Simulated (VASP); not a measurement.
A cell of Sn (diamond) near equilibrium:

```yaml
crystal:
  lattice:
    - [0.00000, 3.32622, 3.32622]
    - [3.32622, 0.00000, 3.32622]
    - [3.32622, 3.32622, 0.00000]
  atoms:
    - { symbol: Sn, position: [0.00000, 0.00000, 0.00000] }
    - { symbol: Sn, position: [0.25000, 0.25000, 0.25000] }
```

Level of theory: PBE GGA, VASP's PBE PAW potentials (set 64) (plane waves; VASP).

| run | ΔE (meV/atom) | σxx | σyy | σzz | largest shear component, with its sign (GPa) | largest force (eV/Å) |
|---|---|---|---|---|---|---|
| as it is | 0.0 | 0.03 | 0.03 | 0.03 | 0.00 | 0.000 |
| after one change | 3.6 | 0.06 | 0.07 | 0.07 | 0.82 | 0.307 |
Stress is in GPa, positive when the cell is compressed.

### Question
Which change was made?
A) atom 2 (Sn) moved by 0.100 Å along z
B) atom 2 (Sn) moved by -0.050 Å along x
C) uniaxial strain of +2.0 % along z
D) biaxial strain of +0.5 % in the xy plane

### Answer
B, atom 2 (Sn) moved by -0.050 Å along x

The compound is Sn in the diamond structure, grey tin, stable below 13 °C.
